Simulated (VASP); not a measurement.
# Dy5C (P6mm) in VASP: relaxation of cell and atoms with PBE

Aim: the relaxation of cell and atoms of Dy5C with PBE.

All numbers are computed with VASP 6.6.1; they aren't measurements. Logs are shortened: lines on timing, memory, paths and dates and some standing lists are left out, and cuts for length are marked.

## 1. The cell of the first run

Symmetry: P6mm, No. 183, hexagonal system. Conventional cell: a = 5.159 Å, b = 5.159 Å, c = 6.216 Å, α = 90.00°, β = 90.00°, γ = 120.00°. Within 3.3 Å of Dy (site symmetry 3m) lie 6 Dy at 2.53 to 2.98 Å. Within 3.3 Å of Dy (site symmetry 2mm) lie 6 Dy at 2.53 to 2.58 Å and 2 C at 2.68 Å. C (site symmetry 6mm) has 6 Dy at 2.68 Å within 3.5 Å.

The cell was generated, and may not be a known phase.

## 2. Relaxation of cell and atoms, PBE

File INCAR:

```
PREC = Accurate
ENCUT = 600
EDIFF = 1E-7
ISMEAR = 0
SIGMA = 0.2
LREAL = False
LASPH = True
NELM = 200
ALGO = Normal
ISIF = 3
LWAVE = False
LCHARG = False
GGA = PE
IBRION = 2
NSW = 36
EDIFFG = -0.08
GGA_COMPAT = False
NELMIN = 4
LMAXMIX = 6
```

File KPOINTS:

```
Automatic mesh
0
Gamma
  4 4 3
```

File POSCAR:

```
Dy5C
1.0
    5.1588367800      0.0000000000      0.0000000000
   -2.5794183900      4.4676837100      0.0000000000
    0.0000000000      0.0000000000      6.2156485700
Dy C
5 1
Direct
    0.3333333300      0.6666666700      0.0800870900
    0.6666666700      0.3333333300      0.0800870900
    0.5000000000      0.0000000000      0.4085106700
    0.0000000000      0.5000000000      0.4085106700
    0.5000000000      0.5000000000      0.4085106700
    0.0000000000      0.0000000000      0.5228695600
```

Potentials or basis: VASP PAW PBE potentials, release 64 (Dy_3, C), 4f in core.

Run with:

```console
> cat potpaw_PBE.64/Dy_3/POTCAR potpaw_PBE.64/C/POTCAR > POTCAR
> mpirun -np 1 vasp_std > vasp.out
```

OUTCAR:

```text
PREC = Accurate
   ENCUT = 600
   EDIFF = 1E-7
   ISMEAR = 0
   LREAL = False
   LASPH = True
   NELM = 200
   ISIF = 3
   GGA = PE
   IBRION = 2
   NSW = 36
   EDIFFG = -0.08
   NELMIN = 4

 ion  position               nearest neighbor table
   1  0.333  0.667  0.080-   4 2.53   3 2.53   5 2.53   2 2.98   2 2.98   2 2.98
   2  0.667  0.333  0.080-   4 2.53   3 2.53   5 2.53   1 2.98   1 2.98   1 2.98
   3  0.500  0.000  0.409-   1 2.53   2 2.53   4 2.58   5 2.58   5 2.58   4 2.58   6 2.68   6 2.68

   4  0.000  0.500  0.409-   1 2.53   2 2.53   5 2.58   5 2.58   3 2.58   3 2.58   6 2.68   6 2.68

   5  0.500  0.500  0.409-   1 2.53   2 2.53   4 2.58   4 2.58   3 2.58   3 2.58   6 2.68   6 2.68

   6  0.000  0.000  0.523-   3 2.68   3 2.68   5 2.68   4 2.68   4 2.68   5 2.68

  LATTYP: Found a hexagonal cell.
 ALAT       =     5.1588367800
 C/A-ratio  =     1.2048546669

  Lattice vectors:

 A1 = (   5.1588367800,   0.0000000000,   0.0000000000)
 A2 = (  -2.5794183900,   4.4676837100,   0.0000000000)
 A3 = (   0.0000000000,   0.0000000000,   6.2156485700)

Analysis of symmetry for initial positions (statically):
=====================================================================
 Subroutine PRICEL returns:
 Original cell was already a primitive cell.

 Routine SETGRP: Setting up the symmetry group for a
 hexagonal supercell.

 Subroutine GETGRP returns: Found 12 space group operations
 (whereof 12 operations were pure point group operations)
 out of a pool of 24 trial point group operations.

The static configuration has the point symmetry C_6v.

Analysis of symmetry for dynamics (positions and initial velocities):
=====================================================================
 Subroutine PRICEL returns:
 Original cell was already a primitive cell.

 Routine SETGRP: Setting up the symmetry group for a
 hexagonal supercell.

 Subroutine GETGRP returns: Found 12 space group operations
 (whereof 12 operations were pure point group operations)
 out of a pool of 24 trial point group operations.

The dynamic configuration has the point symmetry C_6v.

 Subroutine INISYM returns: Found 12 space group operations
 (whereof 12 operations are pure point group operations),
 and found     1 'primitive' translations

----------------------------------------------------------------------------------------

                                     Primitive cell

[... 74 lines left out ...]
   ICHARG =      2    charge: 1-file 2-atom 10-const
   ISPIN  =      1    spin polarized calculation?
   LNONCOLLINEAR =      F non collinear calculations
   LSORBIT =      F    spin-orbit coupling
   LASPH  =      T    aspherical Exc in radial PAW
   ENCUT  =  600.0 eV  44.10 Ry    6.64 a.u.  10.30 10.30 12.41*2*pi/ulx,y,z
   NELM   =    200;   NELMIN=  4; NELMDL= -5     # of ELM steps
   EDIFF  = 0.1E-06   stopping-criterion for ELM
   LREAL  =      F    real-space projection
   EDIFFG = -.8E-01   stopping-criterion for IOM
   NSW    =     36    number of steps for IOM
   IBRION =      2    ionic relax: 0-MD 1-quasi-New 2-CG
   NFREE  =      1    steps in history (QN), initial steepest desc. (CG)
   ISIF   =      3    stress and relaxation
   ISYM   =      2    0-nonsym 1-usesym 2-fastsym
   POTIM  = 0.5000    time-step for ionic-motion
   TEBEG  =    0.0;   TEEND  =   0.0 temperature during run
   PSTRESS=    0.0 pullay stress
   NELECT =      49.0000    total number of electrons
   NUPDOWN=      -1.0000    fix difference up-down
   EMIN   =  10.00;   EMAX   =-10.00  energy-range for DOS
   EFERMI =   0.00;   METHOD = LEGACY
   ISMEAR =     0;   SIGMA  =   0.20  broadening in eV -4-tet -1-fermi 0-gaus
   EFERMI_NEDOS =   21; number of points for ismear=-14 and -15
   IALGO  =     38    algorithm
   IMIX   =      4    mixing-type and parameters
     AMIX     =   0.40;   BMIX     =  1.00
     AMIX_MAG =   1.60;   BMIX_MAG =  1.00
  volume/ion in A,a.u.               =      23.88       161.13
  Fermi-wavevector in a.u.,A,eV,Ry     =   1.144898  2.163543 17.834387  1.310790
  Thomas-Fermi vector in A             =   2.281588
   LORBIT       =      0    0 simple, 1 ext, 2 COOP (PROOUT), +10 PAW based schemes
   GGA     = PE    functional components
   LHFCALC =     F    Hartree Fock is set to
   AEXX    =    0.0000 exact exchange contribution
   IVDW    =     0    specifies the selected vdW correction
   LEPSILON=     F    determine dielectric tensor
   LRPA    =     F    only Hartree local field effects (RPA)
 conjugate gradient relaxation of ions
 non-spin polarized calculation
 Gauss-broadening in eV      SIGMA  =   0.20
  energy-cutoff  :      600.00
  volume of cell :      143.26
 maximum number of plane-waves:      4807
 NGX is ok and might be reduce to    42
   NGX = 21   NGY = 21   NGZ = 25

--------------------------------------- Ionic step        1  -------------------------------------------

 number of electron      49.0000000 magnetization

 Free energy of the ion-electron system (eV)
  ---------------------------------------------------
  ext. energy  EPLUGINS =         0.00000000
  ---------------------------------------------------
  free energy    TOTEN  =       -14.34253759 eV

  energy without entropy =      -14.20644287  energy(sigma->0) =      -14.27449023

------------------------ aborting loop because EDIFF is reached ----------------------------------------

  FORCE on cell =-STRESS in cart. coord.  units (eV):
  Direction    XX          YY          ZZ          XY          YZ          ZX
  --------------------------------------------------------------------------------------
  -------------------------------------------------------------------------------------
  Total       27.5888122     27.5888123     22.2890766     -0.0000000      0.0000000      0.0000000
  in kB      308.5481358    308.5481364    249.2768797     -0.0000000      0.0000000      0.0000000
  external PRESSURE =     288.7910506 kB  Pullay stress =       0.0000000 kB
[... 630 lines left out ...]
     28       3.5036      0.00033
     29       3.8213      0.00000

[... ionic steps 4 to 22 ...]

--------------------------------------- Ionic step       23  -------------------------------------------

 number of electron      49.0000009 magnetization

------------------------ aborting loop because EDIFF is reached ----------------------------------------
[... 75 lines left out ...]
--------------------------------------- Ionic step       25  -------------------------------------------

 number of electron      49.0000010 magnetization

 Free energy of the ion-electron system (eV)
  ---------------------------------------------------
  ext. energy  EPLUGINS =         0.00000000
  ---------------------------------------------------
  free energy    TOTEN  =       -24.70635838 eV

  energy without entropy =      -24.51020689  energy(sigma->0) =      -24.60828264

 E-fermi :   2.2676     XC(G=0):  -9.1233

 val. band max:        2.2648096985   @ k =   0.2500   0.0000   0.0000
 cond. band min:       2.2718280668   @ k =   0.5000   0.0000   0.0000
 fundamental gap:      0.0070183683
 Fermi energy:         2.2676495563
[... 287 lines left out ...]
  FREE ENERGIE OF THE ION-ELECTRON SYSTEM (eV)
  ---------------------------------------------------
  free  energy   TOTEN  =       -24.7063583802 eV

  energy  without entropy=      -24.5102068907  energy(sigma->0) =      -24.60828264

 reached required accuracy - stopping structural energy minimisation
```

OSZICAR:

```text
N       E                     dE             d eps       ncg     rms          rms(c)
DAV:   1     0.397676422403E+03    0.39768E+03   -0.24764E+04   464   0.174E+03
DAV:   2     0.239935016778E+02   -0.37368E+03   -0.36579E+03   464   0.586E+02
DAV:   3    -0.177340098756E+02   -0.41728E+02   -0.39080E+02   640   0.108E+02
[... 330 lines left out ...]
DAV:   4    -0.247063657543E+02    0.67313E-04   -0.18881E-04   667   0.729E-02    0.460E-02
DAV:   5    -0.247063588890E+02    0.68652E-05   -0.70865E-05   683   0.432E-02    0.206E-02
DAV:   6    -0.247063590144E+02   -0.12538E-06   -0.94266E-06   672   0.139E-02    0.744E-03
DAV:   7    -0.247063584194E+02    0.59497E-06   -0.37302E-06   648   0.660E-03    0.196E-03
DAV:   8    -0.247063583802E+02    0.39215E-07   -0.59542E-07   575   0.266E-03
  25 F= -.24706358E+02 E0= -.24608283E+02  d E =-.126063E-02
```

CONTCAR:

```text
Dy5C
   1.00000000000000
     6.0049630763800685   -0.0000000000000000   -0.0000000000000000
    -3.0024815381900343    5.2004505795776392    0.0000000000000000
    -0.0000000000000000    0.0000000000000000    6.1177152183959302
  Dy              C
     5     1
Direct
     0.3333333300000021    0.6666666699999979    0.9859331356166013
     0.6666666699999979    0.3333333300000021    0.9859331356166013
     0.5000000000000000    0.0000000000000000    0.4857703060120526
     0.0000000000000000    0.5000000000000000    0.4857703060120526
     0.5000000000000000    0.5000000000000000    0.4857703060120526
     0.0000000000000000    0.0000000000000000    0.4793985607306298

  0.00000000E+00  0.00000000E+00  0.00000000E+00
  0.00000000E+00  0.00000000E+00  0.00000000E+00
  0.00000000E+00  0.00000000E+00  0.00000000E+00
  0.00000000E+00  0.00000000E+00  0.00000000E+00
  0.00000000E+00  0.00000000E+00  0.00000000E+00
  0.00000000E+00  0.00000000E+00  0.00000000E+00
```

Run time: 21 min. Hardware: 1 thread of Intel Xeon Platinum 8259CL at 2.50GHz (Skylake/Cascade Lake), shared host; peak memory 0.33 GiB.

What came out:

| Quantity | Value |
| --- | --- |
| Free energy | -24.7064 eV |
| Relaxed volume | 31.84 Å³/atom |
| Relaxed cell | a = 6.005 Å, b = 6.005 Å, c = 6.118 Å, α = 90.00°, β = 90.00°, γ = 120.00° |
| Space group after relaxing (to 0.1 Å) | P6/mmm (No. 191) |
| Energy gained by relaxing | 1727.3 meV/atom |
| Ionic steps | 25 |
| Pressure after relaxing | 0.0 GPa |
| Largest force after relaxing | 0.057 eV/Å |
| Band gap on the k mesh | zero (an odd number of electrons rules out a gap without spin polarisation) |

Forces in eV/Å, atoms in the order of the input:
```
Dy   0.000  0.000  0.007
Dy   0.000  0.000  0.007
Dy   0.000  0.000 -0.024
Dy   0.000  0.000 -0.024
Dy   0.000  0.000 -0.024
C    0.000  0.000  0.057
```

Step by step:
```tsv
step	energy change (eV)	largest force (eV/Å)	pressure (GPa)	volume (Å³)
1	0.0000	7.1272	28.88	143.26
2	-8.7208	0.8560	-4.34	252.19
3	-9.0970	0.9878	-2.04	227.59
4	-9.1027	1.0025	-1.70	224.99
5	-9.1016	1.0130	-1.44	223.11
6	-9.4120	0.8327	-1.02	214.42
7	-10.0681	0.8178	1.25	189.37
8	-8.0119	1.8931	14.52	143.71
9	-9.9262	1.1937	2.56	183.86
10	-9.7825	0.6547	6.58	163.22
11	-9.9510	1.1058	3.91	175.68
12	-10.1250	0.7142	3.19	176.73
13	-10.2288	0.3326	2.12	179.82
14	-10.2622	0.1654	2.31	178.78
15	-10.3171	0.1251	1.43	183.14
16	-10.3485	0.1772	-0.25	192.84
17	-10.3512	0.1690	0.08	190.77
18	-10.3512	0.1679	0.12	190.53
19	-10.3537	0.1440	0.09	190.63
20	-10.3587	0.0901	0.03	190.91
21	-10.3576	0.1278	-0.08	191.49
22	-10.3599	0.1070	-0.02	191.17
23	-10.3610	0.1004	-0.01	191.06
24	-10.3626	0.0803	0.04	190.75
25	-10.3638	0.0570	-0.01	191.05
```

Final structure:
```xyz
6
Lattice="6.0050 0.0000 0.0000 -3.0025 5.2005 0.0000 0.0000 0.0000 6.1177" Properties=species:S:1:pos:R:3 pbc="T T T"
Dy    0.0000    3.4670    6.0317
Dy    3.0025    1.7335    6.0317
Dy    3.0025    0.0000    2.9718
Dy   -1.5012    2.6002    2.9718
Dy    1.5012    2.6002    2.9718
C     0.0000    0.0000    2.9328
```

Caveat: the volume moved by over 15 % at a fixed basis, so the end points are rough; the highest band is partly filled, so the run has too few bands; spin-orbit coupling is left out, which moves the levels of the heavy elements; the 4f electrons are frozen in the core, so they carry no moment and show no levels; the relaxation stopped at a loose force limit of 0.08 eV/Å, so its end isn't a converged minimum.
